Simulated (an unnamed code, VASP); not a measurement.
# Sn7H9 (Sn wire along [111], 14 atoms a period, H-terminated): VASP beside the unnamed code, part 2 of 2

Wanted: the spread between two codes on one cell, functional and k mesh. Of the first pair: The structure shown is the start of the unnamed-code relaxation below; VASP solves that cell, so the two are compared at the walk's first step.

VASP 6.6.1 and the unnamed code.

So far. Step 4 (Differences): The forces differ by 7.5 meV/Å r.m.s., which is 7.0 % of the r.m.s. force of 0.106 eV/Å (both taken over all components). Step 5 (unnamed code: relaxation, PBE): This is the run of step 2 again, met here at its other cell.

### 6. VASP: single point, PBE, cell relaxed in part, pair 2

Level of this step: PBE; plane waves and PAW (Sn_d, H) (VASP).

The same cell, functional, mesh and smearing now go to VASP, with its own data sets.

Contents of INCAR:

```
SYSTEM = Sn7H9
PREC = Accurate
ENCUT = 500
EDIFF = 1E-06
NELM = 120
ISMEAR = -1
SIGMA = 0.05
LREAL = Auto
ALGO = Normal
GGA = PE
NBANDS = 132
LORBIT = 11
LWAVE = .FALSE.
LCHARG = .FALSE.
ISIF = 2
LASPH = .TRUE.
GGA_COMPAT = .FALSE.
EFERMI = MIDGAP
KPAR = 4
```

Contents of POSCAR:

```
Sn7H9
1.0
   14.3600000000      0.0000000000      0.0000000000
    0.0000000000     15.5300000000      0.0000000000
    0.0000000000      0.0000000000     11.5116834362
Sn H
14 18
Direct
    0.5000000000      0.4999763398      0.0009864344
    0.5000000000      0.4999936480      0.2490135656
    0.3401504128      0.4146418201      0.3359726753
    0.5000000000      0.6706856503      0.3359482380
    0.6598495872      0.4146418201      0.3359726753
    0.3400640960      0.4145820169      0.5820580198
    0.5000000000      0.6708231885      0.5820327867
    0.6599359040      0.4145820169      0.5820580198
    0.3400640960      0.5853879708      0.6679419802
    0.5000000000      0.3291467992      0.6679672133
    0.6599359040      0.5853879708      0.6679419802
    0.3401504128      0.5853281676      0.9140273247
    0.5000000000      0.3292843374      0.9140517620
    0.6598495872      0.5853281676      0.9140273247
    0.2405454314      0.4647765474      0.2846210876
    0.3373236715      0.3098154111      0.2845988759
    0.4032319055      0.7253593584      0.2845780197
    0.5967680945      0.7253593584      0.2845780197
    0.6626763285      0.3098154111      0.2845988759
    0.7594545686      0.4647765474      0.2846210876
    0.2411789241      0.6381361851      0.6175705847
    0.5000000000      0.2235909963      0.6175693775
    0.7588210759      0.6381361851      0.6175705847
    0.2411789241      0.3618338026      0.6324294153
    0.5000000000      0.7763789915      0.6324306225
    0.7588210759      0.3618338026      0.6324294153
    0.2405454314      0.5351934403      0.9653789124
    0.3373236715      0.6901545767      0.9654011241
    0.4032319055      0.2746106293      0.9654219803
    0.5967680945      0.2746106293      0.9654219803
    0.6626763285      0.6901545767      0.9654011241
    0.7594545686      0.5351934403      0.9653789124
```

Contents of KPOINTS:

```
Automatic mesh
0
Gamma
1 1 7
0 0 0
```

The projector-augmented-wave data sets are Sn_d and H (PBE family, release 64).

On the command line:

```
> mpirun -np 4 vasp_std
```

Log:

```text
[... set-up lines as in an earlier step ...]
 entering main loop
       N       E                     dE             d eps       ncg     rms          rms(c)
DAV:   1     0.157920747495E+04    0.15792E+04   -0.92748E+04  1368   0.129E+03
DAV:   2     0.450887363341E+02   -0.15341E+04   -0.15110E+04  1236   0.315E+02
DAV:   3    -0.106036833705E+03   -0.15113E+03   -0.15054E+03  1232   0.130E+02
DAV:   4    -0.112415305726E+03   -0.63785E+01   -0.63641E+01  1232   0.297E+01
[...]
DAV:  22    -0.107256941573E+03   -0.72443E-05   -0.41149E-07   776   0.300E-03    0.351E-04
DAV:  23    -0.107256944781E+03   -0.32086E-05   -0.37097E-07   736   0.189E-03    0.291E-04
DAV:  24    -0.107256945179E+03   -0.39739E-06   -0.51270E-08   808   0.111E-03
   1 F= -.10725695E+03 E0= -.10725695E+03  d E =-.211873E-09
```

OUTCAR, selected parts (step 6):

```text
  Total       -0.7549801     -0.7815466     -0.5289310      0.0000000     -0.0009956      0.0000000
  in kB       -0.4711740     -0.4877539     -0.3300995      0.0000000     -0.0006213      0.0000000
  external PRESSURE =      -0.4296758 kB  Pullay stress =       0.0000000 kB

 POSITION                                       TOTAL-FORCE (eV/Angst)
 -----------------------------------------------------------------------------------
      7.18000      7.76463      0.01136         0.000000      0.001004     -0.001855
      7.18000      7.76490      2.86657         0.000000     -0.001004      0.001855
      4.88456      6.43939      3.86761        -0.019095     -0.007024     -0.010917
      7.18000     10.41575      3.86733         0.000000      0.022085     -0.014881
      9.47544      6.43939      3.86761         0.019095     -0.007024     -0.010917
      4.88332      6.43846      6.70047        -0.016040     -0.003298      0.002559
      7.18000     10.41788      6.70018         0.000000      0.015265     -0.001595
      9.47668      6.43846      6.70047         0.016040     -0.003298      0.002559
      4.88332      9.09108      7.68914        -0.016040      0.003298     -0.002559
      7.18000      5.11165      7.68943         0.000000     -0.015265      0.001595
      9.47668      9.09108      7.68914         0.016040      0.003298     -0.002559
      4.88456      9.09015     10.52199        -0.019095      0.007024      0.010917
      7.18000      5.11379     10.52227         0.000000     -0.022085      0.014881
      9.47544      9.09015     10.52199         0.019095      0.007024      0.010917
[...]
-----------------------------------------------------------------------------------
    total drift:                                0.000000      0.000007     -0.000000

  FREE ENERGIE OF THE ION-ELECTRON SYSTEM (eV)
  ---------------------------------------------------
  free  energy   TOTEN  =      -107.2569451788 eV

  energy  without entropy=     -107.2569451786  energy(sigma->0) =     -107.25694518

[... 1 part as in an earlier step ...]

[... 2 further parts left out ...]
[key lines of the parts left out:]
E-fermi :  -2.3360
```

### 7. Side by side

What differs besides the data sets and the points named for the pairs above, as far as they apply: the cutoff is 420 eV in the unnamed code and 500 eV in VASP (PREC = Accurate, projectors in real space); the unnamed code's pressure holds a Pulay correction, VASP's none. Total energies have different zeros and are not compared.

The two programs side by side:

```csv
quantity,unnamed code,VASP,difference
pressure (GPa),0.00,-0.04,+0.04
gap on the k mesh (eV),2.266,2.266,0.000
```

The largest component of a force difference here is 21 meV/Å. A gap on the mesh is an upper bound, since the band edges may lie between its points.

### 8. Results

* r.m.s. force difference (single point, PBE, start cell, pair 1): 7.5 meV/Å
* difference in gap on the k mesh (single point, PBE, cell relaxed in part, pair 2): -2.3e-4 eV
* r.m.s. force difference (single point, PBE, cell relaxed in part, pair 2): 11 meV/Å

**Reading.** The r.m.s. force difference is 11 meV/Å (single point, PBE, cell relaxed in part, pair 2), within the 12 meV/Å picked in this series as the mark of a large difference. Such differences can come from data sets, numerical settings and the points named under the comparisons, not from the functional's error against experiment.

[Lines on the potential files, build, host, timing and source positions are cut from VASP's logs without a mark.]

[Logs are printed without paths, hosts, clocks, repeated set-up lines and the standing remarks that a program may print on its own settings, such as how far it seeks lower states.]

[Hosts, paths, dates, database ids (printed as entryN), source tags and the programs' standing remarks are cut or masked in the printed files.]

[VASP runs that did not converge can be left out without a line of their own.]
